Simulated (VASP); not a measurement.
Data:

```
CELL_PARAMETERS angstrom
      3.42189     0.00000     0.00000
      0.00000     4.83928     0.00000
      0.00000     0.00000    25.35700
ATOMIC_POSITIONS crystal
  Ca 0.00000 0.00000 0.33131
  Ca 0.50000 0.50000 0.39879
  Ca 0.00000 0.00000 0.46626
  Ca 0.50000 0.50000 0.53374
  Ca 0.00000 0.00000 0.60121
  Ca 0.50000 0.50000 0.66869
  O  0.50000 0.00000 0.39879
  O  0.00000 0.50000 0.33131
  O  0.50000 0.00000 0.53374
  O  0.00000 0.50000 0.46626
  O  0.50000 0.00000 0.66869
  O  0.00000 0.50000 0.60121
```

Method: PBE GGA, VASP's PBE PAW potentials (set 64) (plane waves; VASP 6.6.1). Run with PREC = Normal, EDIFF = 1E-5, 450 eV cut-off, 6×4×1 Γ-centred mesh, Gaussian smearing of 0.050 eV, potentials Ca_sv O.

Q: The ions are relaxed. Which structure does the run end with?

A: 
```
CELL_PARAMETERS angstrom
      3.42189     0.00000     0.00000
      0.00000     4.83928     0.00000
      0.00000     0.00000    25.35700
ATOMIC_POSITIONS crystal
  Ca 0.00000 0.00000 0.33516
  Ca 0.50000 0.50000 0.39530
  Ca 0.00000 0.00000 0.46750
  Ca 0.50000 0.50000 0.53250
  Ca 0.00000 0.00000 0.60470
  Ca 0.50000 0.50000 0.66484
  O  0.50000 0.00000 0.39413
  O  0.00000 0.50000 0.33661
  O  0.50000 0.00000 0.53122
  O  0.00000 0.50000 0.46878
  O  0.50000 0.00000 0.66339
  O  0.00000 0.50000 0.60587
```

Q: How much energy does the relaxation gain?

A: The energy (σ→0) changes by -32.4 meV/atom, in 13 ionic steps.

The cell is a thin slab with vacuum, built from CaO (rock salt): (110) face.
